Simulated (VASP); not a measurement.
These are r2SCAN meta-GGA, VASP's PBE PAW potentials (set 64) (plane waves; VASP) values and carry that method's errors.

VASP ran on this input.

**POSCAR**
```
Mg3Sb2
1.0
  2.2838450970  -3.9557359042   0.0000000000
  2.2838450970   3.9557359042   0.0000000000
  0.0000000000   0.0000000000   7.2409554465
Mg Sb
3 2
Cartesian
  0.0000000000   0.0000000000   7.2409554465
  2.2838450970   1.3185812719   4.5885906743
  2.2838450970  -1.3185812719   2.6523647722
  2.2838450970   1.3185812719   1.6532873436
  2.2838450970  -1.3185812719   5.5876681029
```

INCAR:
```
# general
SYSTEM   =  Mg3Sb2
PREC     =  Accurate
ENCUT    =  400
LREAL    =  .False.
LASPH    =  .True.

# electronic loop
EDIFF    =  1E-7
NELM     =  100
ALGO     =  Normal
LMAXMIX  =  4
LMIXTAU  =  .True.

# smearing
ISMEAR   =  -5

# functional
METAGGA  =  R2SCAN

# ions
ISIF     =  2

# output
LWAVE    =  .False.
LCHARG   =  .False.
LORBIT   =  11
NEDOS    =  601

# other
LEFG     =  .True.
```

File KPOINTS_OPT:
```
k-points along high-symmetry lines
6
Line-mode
Reciprocal
  0.000000   0.000000   0.000000 ! GAMMA
  0.500000  -0.000000   0.000000 ! M

  0.500000  -0.000000   0.000000 ! M
  0.333333   0.333333   0.000000 ! K

  0.333333   0.333333   0.000000 ! K
  0.000000   0.000000   0.000000 ! GAMMA

  0.000000   0.000000   0.000000 ! GAMMA
  0.000000   0.000000   0.500000 ! A

  0.000000   0.000000   0.500000 ! A
  0.500000  -0.000000   0.500000 ! L

  0.500000  -0.000000   0.500000 ! L
  0.333333   0.333333   0.500000 ! H

  0.333333   0.333333   0.500000 ! H
  0.000000   0.000000   0.500000 ! A

  0.500000  -0.000000   0.500000 ! L
  0.500000  -0.000000   0.000000 ! M

  0.333333   0.333333   0.500000 ! H
  0.333333   0.333333   0.000000 ! K
```

**KPOINTS**
```
kpoints
0
G
  6 6 4
0 0 0
```

POTCAR, in this order: Mg Sb (PBE.64 set). Program: vasp_std.

The resulting files:

### OSZICAR
```
       N       E                     dE             d eps       ncg     rms          rms(c)
DAV:   1    -0.626594183297E+01   -0.62659E+01   -0.47913E+03   576   0.855E+02
DAV:   2    -0.641788482710E+02   -0.57913E+02   -0.53348E+02   728   0.132E+02
DAV:   3    -0.679408953069E+02   -0.37620E+01   -0.36793E+01   728   0.364E+01
DAV:   4    -0.680121002465E+02   -0.71205E-01   -0.71127E-01   684   0.551E+00
DAV:   5    -0.680131710091E+02   -0.10708E-02   -0.10707E-02   716   0.832E-01    0.413E+00
DAV:   6    -0.668079944974E+02    0.12052E+01   -0.10233E+00   620   0.556E+00    0.301E+00
DAV:   7    -0.659497982406E+02    0.85820E+00   -0.41729E-01   620   0.461E+00    0.157E+00
DAV:   8    -0.662487257079E+02   -0.29893E+00   -0.69306E-01   628   0.546E+00    0.690E-01
DAV:   9    -0.662173280841E+02    0.31398E-01   -0.73361E-02   596   0.229E+00    0.416E-01
DAV:  10    -0.662112293097E+02    0.60988E-02   -0.27680E-02   652   0.105E+00    0.145E-01
DAV:  11    -0.662495113390E+02   -0.38282E-01   -0.51390E-02   600   0.214E+00    0.420E-02
DAV:  12    -0.662497524765E+02   -0.24114E-03   -0.14959E-03   676   0.264E-01    0.823E-02
DAV:  13    -0.662497988323E+02   -0.46356E-04   -0.29849E-05   692   0.462E-02    0.973E-02
DAV:  14    -0.662494747252E+02    0.32411E-03   -0.12032E-03   596   0.318E-01    0.294E-02
DAV:  15    -0.662498317203E+02   -0.35700E-03   -0.12794E-03   600   0.316E-01    0.182E-02
DAV:  16    -0.662499795979E+02   -0.14788E-03   -0.15375E-04   616   0.112E-01    0.225E-02
DAV:  17    -0.662499801618E+02   -0.56390E-06   -0.46281E-06   672   0.221E-02    0.207E-02
DAV:  18    -0.662499710404E+02    0.91214E-05   -0.48374E-05   636   0.462E-02    0.156E-02
DAV:  19    -0.662499748113E+02   -0.37709E-05   -0.28436E-06   624   0.152E-02    0.119E-02
DAV:  20    -0.662499765066E+02   -0.16954E-05   -0.14769E-06   636   0.117E-02    0.897E-03
DAV:  21    -0.662499766257E+02   -0.11907E-06   -0.24444E-07   496   0.412E-03    0.361E-03
DAV:  22    -0.662499762715E+02    0.35418E-06   -0.27638E-07   576   0.546E-03    0.251E-03
DAV:  23    -0.662499765654E+02   -0.29392E-06   -0.22828E-08   340   0.168E-03    0.159E-03
DAV:  24    -0.662499763568E+02    0.20860E-06   -0.10079E-08   340   0.100E-03    0.993E-04
DAV:  25    -0.662499764530E+02   -0.96190E-07   -0.76696E-09   348   0.640E-04
   1 F= -.66249976E+02 E0= -.66249976E+02  d E =0.000000E+00
       N       E                     dE             ncg
       N       E                     dE             ncg
       N       E                     dE             ncg
```

File OUTCAR:
```
------------------------ aborting loop because EDIFF is reached ----------------------------------------
  FORCE on cell =-STRESS in cart. coord.  units (eV):
  Direction    XX          YY          ZZ          XY          YZ          ZX
  --------------------------------------------------------------------------------------
  Total        0.0119170      0.0119170     -0.0122004     -0.0000000      0.0000000      0.0000000
  in kB        0.1459346      0.1459346     -0.1494044     -0.0000000      0.0000000      0.0000000
  external PRESSURE =       0.0474883 kB  Pullay stress =       0.0000000 kB
  volume of cell :      130.83
      direct lattice vectors                 reciprocal lattice vectors
     2.283845097 -3.955735904  0.000000000     0.218929034 -0.126398731  0.000000000
     2.283845097  3.955735904  0.000000000     0.218929034  0.126398731  0.000000000
     0.000000000  0.000000000  7.240955447     0.000000000  0.000000000  0.138103322
 POSITION                                       TOTAL-FORCE (eV/Angst)
 -----------------------------------------------------------------------------------
      0.00000      0.00000      0.00000        -0.000000      0.000000     -0.000000
      2.28385      1.31858      4.58859        -0.000000     -0.000000     -0.008137
      2.28385     -1.31858      2.65236        -0.000000      0.000000      0.008137
      2.28385      1.31858      1.65329        -0.000000     -0.000000      0.003120
      2.28385     -1.31858      5.58767         0.000000      0.000000     -0.003120
 -----------------------------------------------------------------------------------
    total drift:                               -0.000000     -0.000000     -0.000000
  FREE ENERGIE OF THE ION-ELECTRON SYSTEM (eV)
  ---------------------------------------------------
  free  energy   TOTEN  =       -66.2499764530 eV

  energy  without entropy=      -66.2499764530  energy(sigma->0) =      -66.24997645

 total charge

# of ion       s       p       d       tot
------------------------------------------
    1        0.132   0.094   0.018   0.244
    2        0.168   0.133   0.023   0.325
    3        0.168   0.133   0.023   0.325
    4        1.093   1.464   0.012   2.568
    5        1.093   1.464   0.012   2.568
--------------------------------------------------
tot          2.655   3.288   0.087   6.030

 Electric field gradients after diagonalization (V/A^2)
 (convention: |V_zz| > |V_xx| > |V_yy|)
----------------------------------------------------------------------
 ion       V_xx      V_yy      V_zz     asymmetry (V_yy - V_xx)/ V_zz
----------------------------------------------------------------------
   1      -0.526    -0.526     1.052       0.000
   2      -0.773    -0.773     1.546       0.000
   3      -0.773    -0.773     1.546       0.000
   4     -19.016   -19.015    38.031       0.000
   5     -19.016   -19.015    38.031       0.000
```
(Selected blocks of OUTCAR.)

OUTCAR:
```
 val. band max:        4.3673269377   @ k =   0.0000   0.0000   0.0000

 cond. band min:       4.9296120930   @ k =   0.3333   0.3333   0.0000


 Fermi energy:         4.3675944945

 k-point     1 :       0.0000    0.0000    0.0000
  band No.  band energies     occupation
      1      -6.3321      2.00000
      2      -5.0205      2.00000
      3      -0.6804      2.00000
      4       3.2077      2.00000
      5       3.2077      2.00000
      6       3.9457      2.00000
      7       3.9457      2.00000
      8       4.3673      2.00000
      9       6.1338      0.00000
     10       6.1515      0.00000
     11       7.7777      0.00000
     12       7.7777      0.00000

 k-point     2 :       0.1667   -0.0000    0.0000
  band No.  band energies     occupation
      1      -6.1322      2.00000
      2      -4.9051      2.00000
      3      -0.4326      2.00000
      4       1.8425      2.00000
      5       2.7143      2.00000
      6       2.7539      2.00000
      7       3.8800      2.00000
      8       4.0860      2.00000
      9       6.4518      0.00000
     10       7.1323      0.00000
     11       7.7337      0.00000
     12       8.1030      0.00000

 k-point     3 :       0.3333   -0.0000    0.0000
  band No.  band energies     occupation
      1      -5.6071      2.00000
      2      -4.7025      2.00000
      3       0.1271      2.00000
      4       0.3756      2.00000
      5       1.1832      2.00000
      6       2.1856      2.00000
      7       3.1069      2.00000
      8       3.5659      2.00000
      9       5.4850      0.00000
     10       6.9372      0.00000
     11       7.1769      0.00000
     12       7.7316      0.00000

 k-point     4 :       0.5000   -0.0000    0.0000
  band No.  band energies     occupation
      1      -5.1685      2.00000
      2      -4.7171      2.00000
      3      -0.4048      2.00000
      4       0.4981      2.00000
      5       1.0363      2.00000
      6       1.9694      2.00000
...
```

Unless said otherwise, spin-orbit coupling is left out, though it shifts the bands of the heavy elements here.

The compound is Mg3Sb2 in the a-la2o3 structure. It was relaxed first.
